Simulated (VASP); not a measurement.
Output of a VASP run:

### OUTCAR
```
 ion  position               nearest neighbor table
   1  0.000  0.000  0.000-   2 3.00   3 3.00   3 3.00   2 3.00   3 3.00   2 3.00
   2  0.333  0.667  0.227-   1 3.00   1 3.00   1 3.00
   3  0.667  0.333  0.773-   1 3.00   1 3.00   1 3.00
  LATTYP: Found a hexagonal cell.
 ALAT       =     4.2962582092
 C/A-ratio  =     1.7307650709
 Subroutine PRICEL returns:
 Original cell was already a primitive cell.
 Subroutine GETGRP returns: Found 12 space group operations
The static configuration has the point symmetry D_3d.
The dynamic configuration has the point symmetry D_3d.
 Subroutine INISYM returns: Found 12 space group operations
 Subroutine IBZKPT returns following result:
 Found     17 irreducible k-points:

 Following reciprocal coordinates:
            Coordinates               Weight
  0.000000  0.000000  0.000000      1.000000
  0.166667  0.000000  0.000000      6.000000
  0.333333 -0.000000  0.000000      6.000000
  0.500000  0.000000  0.000000      3.000000
  0.166667  0.166667  0.000000      6.000000
  0.333333  0.166667  0.000000     12.000000
  0.333333  0.333333  0.000000      2.000000
  0.000000  0.000000  0.333333      2.000000
  0.166667  0.000000  0.333333      6.000000
  0.000000  0.166667  0.333333      6.000000
  0.333333 -0.000000  0.333333      6.000000
 -0.000000  0.333333  0.333333      6.000000
  0.500000  0.000000  0.333333      6.000000
  0.166667  0.166667  0.333333     12.000000
  0.333333  0.166667  0.333333     12.000000
 -0.166667  0.500000  0.333333     12.000000
  0.333333  0.333333  0.333333      4.000000
   k-points           NKPTS =     17   k-points in BZ     NKDIM =     17   number of bands    NBANDS=     17
   number of dos      NEDOS =    301   number of ions     NIONS =      3
   total plane-waves  NPLWV =  57344
   dimension x,y,z NGX =    32 NGY =   32 NGZ =   56
   dimension x,y,z NGXF=    64 NGYF=   64 NGZF=  112
   ions per type =               1   2
   PREC   = accura    normal or accurate (medium, high low for compatibility)
   ISTART =      0    job   : 0-new  1-cont  2-samecut
   ICHARG =      2    charge: 1-file 2-atom 10-const
   ISPIN  =      1    spin polarized calculation?
   LNONCOLLINEAR =      F non collinear calculations
   LSORBIT =      F    spin-orbit coupling
   INIWAV =      1    electr: 0-lowe 1-rand  2-diag
   ENCUT  =  520.0 eV  38.22 Ry    6.18 a.u.   7.99  7.99 13.83*2*pi/ulx,y,z
   NELM   =    100;   NELMIN=  2; NELMDL= -5     # of ELM steps
   EDIFF  = 0.1E-05   stopping-criterion for ELM
   LREAL  =      F    real-space projection
   NLSPLINE    = F    spline interpolate recip. space projectors
   LMAXMIX     =    4 max onsite mixed and CHGCAR
   VOSKOWN=      0    Vosko Wilk Nusair interpolation
   EDIFFG = -.2E-01   stopping-criterion for IOM
   NSW    =     60    number of steps for IOM
   NBLOCK =      1;   KBLOCK =     60    inner block; outer block
   IBRION =      2    ionic relax: 0-MD 1-quasi-New 2-CG
   NFREE  =      1    steps in history (QN), initial steepest desc. (CG)
   ISIF   =      3    stress and relaxation
   ISYM   =      2    0-nonsym 1-usesym 2-fastsym
   TEIN   =    0.0    initial temperature
   TEBEG  =    0.0;   TEEND  =   0.0 temperature during run
   SMASS  =  -3.00    Nose mass-parameter (am)
   PSTRESS=    0.0 pullay stress
   NELECT =      26.0000    total number of electrons
   EFERMI =   0.00;   METHOD = LEGACY
   ISMEAR =     0;   SIGMA  =   0.05  broadening in eV -4-tet -1-fermi 0-gaus
   IALGO  =     38    algorithm
   LDIAG  =      T    sub-space diagonalisation (order eigenvalues)
   IMIX   =      4    mixing-type and parameters
     AMIX     =   0.40;   BMIX     =  1.00
     AMIX_MAG =   1.60;   BMIX_MAG =  1.00
     AMIN     =   0.10
   GGA     = AM    functional components
   VOSKOWN =     0    Vosko Wilk Nusair interpolation
   LHFCALC =     F    Hartree Fock is set to
   LHFONE  =     F    Hartree Fock one center treatment
   AEXX    =    0.0000 exact exchange contribution
...
```

File OSZICAR:
```
...
DAV:   8    -0.565939016533E+01   -0.52417E-05   -0.29471E-06   530   0.112E-02    0.312E-03
DAV:   9    -0.565939350717E+01   -0.33418E-05   -0.34473E-06   581   0.104E-02    0.180E-03
DAV:  10    -0.565939364823E+01   -0.14106E-06   -0.17484E-07   579   0.297E-03
  14 F= -.56593936E+01 E0= -.56593936E+01  d E =-.223377E-02
       N       E                     dE             d eps       ncg     rms          rms(c)
DAV:   1    -0.571711113124E+01   -0.57718E-01   -0.56350E+00   578   0.167E+01    0.212E+00
DAV:   2    -0.567815191634E+01    0.38959E-01   -0.24223E-01   594   0.492E+00    0.686E-01
DAV:   3    -0.566508245857E+01    0.13069E-01   -0.18365E-02   698   0.109E+00    0.474E-01
DAV:   4    -0.565976705127E+01    0.53154E-02   -0.98822E-03   652   0.646E-01    0.182E-01
DAV:   5    -0.565974506036E+01    0.21991E-04   -0.77952E-04   689   0.224E-01    0.135E-01
DAV:   6    -0.565989148961E+01   -0.14643E-03   -0.20412E-04   580   0.947E-02    0.181E-02
DAV:   7    -0.565992736432E+01   -0.35875E-04   -0.56235E-05   713   0.439E-02    0.170E-02
DAV:   8    -0.565995439645E+01   -0.27032E-04   -0.15496E-05   649   0.265E-02    0.652E-03
DAV:   9    -0.565996946381E+01   -0.15067E-04   -0.15305E-05   672   0.214E-02    0.360E-03
DAV:  10    -0.565996999197E+01   -0.52816E-06   -0.43422E-07   601   0.488E-03
  15 F= -.56599700E+01 E0= -.56599700E+01  d E =-.281011E-02
       N       E                     dE             d eps       ncg     rms          rms(c)
DAV:   1    -0.566273500946E+01   -0.27655E-02   -0.26611E-01   578   0.358E+00    0.441E-01
DAV:   2    -0.566084688677E+01    0.18881E-02   -0.11464E-02   602   0.105E+00    0.142E-01
DAV:   3    -0.566022741565E+01    0.61947E-03   -0.97866E-04   700   0.248E-01    0.986E-02
DAV:   4    -0.566001537121E+01    0.21204E-03   -0.43312E-04   675   0.137E-01    0.375E-02
DAV:   5    -0.566001470815E+01    0.66306E-06   -0.34068E-05   674   0.459E-02    0.266E-02
DAV:   6    -0.566001970040E+01   -0.49923E-05   -0.11040E-05   578   0.252E-02    0.349E-03
DAV:   7    -0.566002086279E+01   -0.11624E-05   -0.15531E-06   590   0.108E-02    0.321E-03
DAV:   8    -0.566002188228E+01   -0.10195E-05   -0.58559E-07   488   0.479E-03    0.137E-03
DAV:   9    -0.566002250834E+01   -0.62605E-06   -0.64490E-07   535   0.451E-03
  16 F= -.56600225E+01 E0= -.56600225E+01  d E =-.286263E-02
       N       E                     dE             d eps       ncg     rms          rms(c)
DAV:   1    -0.566011441658E+01   -0.92534E-04   -0.17824E-03   626   0.307E-01    0.307E-02
DAV:   2    -0.566009126607E+01    0.23151E-04   -0.29009E-05   663   0.513E-02    0.164E-02
DAV:   3    -0.566008163738E+01    0.96287E-05   -0.15131E-05   711   0.293E-02    0.696E-03
DAV:   4    -0.566008096262E+01    0.67476E-06   -0.21173E-06   497   0.115E-02
  17 F= -.56600810E+01 E0= -.56600810E+01  d E =-.584543E-04
       N       E                     dE             d eps       ncg     rms          rms(c)
DAV:   1    -0.566052490058E+01   -0.44326E-03   -0.15982E-02   626   0.918E-01    0.918E-02
DAV:   2    -0.566031596449E+01    0.20894E-03   -0.25811E-04   623   0.153E-01    0.489E-02
DAV:   3    -0.566022878887E+01    0.87176E-04   -0.13727E-04   711   0.881E-02    0.208E-02
DAV:   4    -0.566022303084E+01    0.57580E-05   -0.19750E-05   723   0.347E-02    0.857E-03
DAV:   5    -0.566022326929E+01   -0.23846E-06   -0.16328E-06   466   0.102E-02
  18 F= -.56602233E+01 E0= -.56602233E+01  d E =-.200761E-03
```

File OUTCAR:
```
------------------------ aborting loop because EDIFF is reached ----------------------------------------
  FORCE on cell =-STRESS in cart. coord.  units (eV):
  Direction    XX          YY          ZZ          XY          YZ          ZX
  --------------------------------------------------------------------------------------
  Total       -0.0256022     -0.0256022      0.0591042      0.0000000      0.0000000      0.0000000
  in kB       -0.3064051     -0.3064051      0.7073552      0.0000000      0.0000000      0.0000000
  external PRESSURE =       0.0315150 kB  Pullay stress =       0.0000000 kB
  volume of cell :      133.87
      direct lattice vectors                 reciprocal lattice vectors
     2.138326779 -3.703690917 -0.000000000     0.233827685 -0.135000466 -0.000000000
     2.138326779  3.703690917  0.000000000     0.233827685  0.135000466  0.000000000
     0.000000000 -0.000000000  8.451859545     0.000000000 -0.000000000  0.118317158
  FREE ENERGIE OF THE ION-ELECTRON SYSTEM (eV)
  ---------------------------------------------------
  free  energy   TOTEN  =        -5.6602232693 eV

  energy  without entropy=       -5.6602232693  energy(sigma->0) =       -5.66022327

 reached required accuracy - stopping structural energy minimisation
```
(Selected blocks of OUTCAR.)

File POSCAR:
```
CdI2
1
    2.1481289755    -3.7206688249     0.0000000000
    2.1481289755     3.7206688249    -0.0000000000
    0.0000000000    -0.0000000000     7.4358136439
Cd I
1 2
Direct
  0.0000000000   0.0000000000   0.0000000000
  0.3333330000   0.6666670000   0.2268518944
  0.6666670000   0.3333330000   0.7731481056
```

Write an INCAR and KPOINTS that could have produced this output.

Several could match; the one computed here: the input of the run itself, AM05 GGA, plane waves, VASP's PBE PAW potentials (set 64).

### KPOINTS
```
kpoints
0
Gamma
6 6 3
```

INCAR:
```
SYSTEM  =  CdI2
PREC  =  Accurate; ENCUT  =  520; LREAL  =  .FALSE.
LASPH  =  .TRUE.
EDIFF  =  1E-6; NELM  =  100; ALGO  =  Normal
LMAXMIX  =  4
ISMEAR  =  0; SIGMA  =  0.05
GGA  =  AM
IBRION  =  2; NSW  =  60; ISIF  =  3
EDIFFG  =  -0.02
LWAVE  =  .FALSE.; LCHARG  =  .FALSE.
```

POTCAR, in this order: Cd I (PBE.64 set). Program: vasp_std.

Energy and stress use the plane-wave basis of the starting cell. Without a dispersion term in the relaxation, distances and binding between the weakly bound layers, chains or molecules are unreliable, and so is what depends on them.

The compound is CdI2 in the 1T layered structure. This run relaxes it. Symmetry was kept, so distortions that lower it aren't found. The start is the result of an earlier pass.
